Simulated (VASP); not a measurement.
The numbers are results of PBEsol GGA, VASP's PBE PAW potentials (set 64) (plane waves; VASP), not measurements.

The input files of a VASP run:

File KPOINTS:
```
Automatic
0
Gamma
  5 5 1
0 0 0
```

### INCAR
```
SYSTEM = MgSe(100) slab
PREC = Normal; ENCUT = 400; LREAL = .False.
LASPH = .True.
EDIFF = 1E-6; NELM = 100; NELMIN = 4
ALGO = Normal; LMAXMIX = 4
ISMEAR = 0; SIGMA = 0.05
GGA = PS
LWAVE = .False.; LCHARG = .False.; LORBIT = 11
LVHAR = .True.
DIPOL = 0.5 0.5 0.5
LDIPOL = .True.; IDIPOL = 3
```

### POSCAR
```
MgSe(100) slab
1
    3.8524236737     0.0000000000     0.0000000000
    0.0000000000     3.8524236737     0.0000000000
    0.0000000000     0.0000000000    25.8637443098
Mg Se
4 4
Direct
  0.0000000000   0.5000000000   0.3487781599
  0.5000000000   0.0000000000   0.4425884745
  0.0000000000   0.5000000000   0.5574115255
  0.5000000000   0.0000000000   0.6512218401
  0.0000000000   0.5000000000   0.4498265333
  0.5000000000   0.0000000000   0.3376062650
  0.0000000000   0.5000000000   0.6623937350
  0.5000000000   0.0000000000   0.5501734667
```

POTCAR, in this order: Mg Se (PBE.64 set). Program: vasp_std. Read from the step before: WAVECAR.

Output

File OUTCAR:
```
 ion  position               nearest neighbor table
   1  0.000  0.500  0.349-   5 2.61   6 2.74   6 2.74   6 2.74   6 2.74   2 3.65   2 3.65   2 3.65
                             2 3.65
   2  0.500  0.000  0.443-   6 2.72   5 2.73   5 2.73   5 2.73   5 2.73   8 2.78   1 3.65   1 3.65
                             1 3.65   1 3.65
   3  0.000  0.500  0.557-   7 2.72   8 2.73   8 2.73   8 2.73   8 2.73   5 2.78   4 3.65   4 3.65
                             4 3.65   4 3.65
   4  0.500  0.000  0.651-   8 2.61   7 2.74   7 2.74   7 2.74   7 2.74   3 3.65   3 3.65   3 3.65
                             3 3.65
   5  0.000  0.500  0.450-   1 2.61   2 2.73   2 2.73   2 2.73   2 2.73   3 2.78
   6  0.500  0.000  0.338-   2 2.72   1 2.74   1 2.74   1 2.74   1 2.74
   7  0.000  0.500  0.662-   3 2.72   4 2.74   4 2.74   4 2.74   4 2.74
   8  0.500  0.000  0.550-   4 2.61   3 2.73   3 2.73   3 2.73   3 2.73   2 2.78
  LATTYP: Found a simple tetragonal cell.
 ALAT       =     3.8524236737
 C/A-ratio  =     6.7136292631
 Subroutine PRICEL returns:
 Original cell was already a primitive cell.
 Subroutine GETGRP returns: Found 16 space group operations
The static configuration has the point symmetry D_2d.
 The point group associated with its full space group is D_4h.
The dynamic configuration has the point symmetry D_2d.
 Subroutine INISYM returns: Found 16 space group operations
 Subroutine IBZKPT returns following result:
 Found      6 irreducible k-points:
...
```

File OSZICAR:
```
       N       E                     dE             d eps       ncg     rms          rms(c)
DAV:   1    -0.316575312291E+02   -0.31658E+02   -0.78290E-06   305   0.209E-02    0.405E-03
DAV:   2    -0.316575308007E+02    0.42842E-06   -0.19654E-06   215   0.973E-03    0.232E-03
DAV:   3    -0.316575305170E+02    0.28371E-06   -0.74968E-07   194   0.671E-03    0.106E-03
DAV:   4    -0.316575305535E+02   -0.36537E-07   -0.56706E-07   146   0.380E-03
   1 F= -.31657531E+02 E0= -.31657531E+02  d E =-.237558E-15
```

**OUTCAR**
```
------------------------ aborting loop because EDIFF is reached ----------------------------------------
  FORCE on cell =-STRESS in cart. coord.  units (eV):
  Direction    XX          YY          ZZ          XY          YZ          ZX
  --------------------------------------------------------------------------------------
  Total       -2.5151070     -2.5151070     -0.0880048      0.0000000      0.0000000      0.0000000
  in kB      -10.4980241    -10.4980241     -0.3673310      0.0000000      0.0000000      0.0000000
  external PRESSURE =      -7.1211264 kB  Pullay stress =       0.0000000 kB
  volume of cell :      383.85
      direct lattice vectors                 reciprocal lattice vectors
     3.852423674  0.000000000  0.000000000     0.259576849  0.000000000  0.000000000
     0.000000000  3.852423674  0.000000000     0.000000000  0.259576849  0.000000000
     0.000000000  0.000000000 25.863744310     0.000000000  0.000000000  0.038664162
 POSITION                                       TOTAL-FORCE (eV/Angst)
 -----------------------------------------------------------------------------------
      0.00000      1.92621      9.02071        -0.000000      0.000000     -0.003963
      1.92621      0.00000     11.44700        -0.000000      0.000000      0.003479
      0.00000      1.92621     14.41675        -0.000000     -0.000000     -0.003479
      1.92621      0.00000     16.84304        -0.000000     -0.000000      0.003963
      0.00000      1.92621     11.63420        -0.000000     -0.000000     -0.013305
      1.92621      0.00000      8.73176         0.000000     -0.000000      0.012198
      0.00000      1.92621     17.13198        -0.000000     -0.000000     -0.012198
      1.92621      0.00000     14.22955        -0.000000     -0.000000      0.013305
 -----------------------------------------------------------------------------------
    total drift:                                0.000000      0.000000      0.000000
  FREE ENERGIE OF THE ION-ELECTRON SYSTEM (eV)
  ---------------------------------------------------
  free  energy   TOTEN  =       -31.6575305535 eV

  energy  without entropy=      -31.6575305535  energy(sigma->0) =      -31.65753055

 total charge

# of ion       s       p       d       tot
------------------------------------------
    1        0.145   0.115   0.030   0.289
    2        0.143   0.123   0.033   0.299
    3        0.143   0.123   0.033   0.299
    4        0.145   0.115   0.030   0.289
    5        1.437   2.496   0.013   3.946
    6        1.439   2.450   0.009   3.898
    7        1.439   2.450   0.009   3.898
    8        1.437   2.496   0.013   3.946
--------------------------------------------------
tot          6.326  10.366   0.172  16.864
```
(Selected blocks of OUTCAR.)

The cell is a thin slab with vacuum, built from MgSe (rock salt): (100) face.
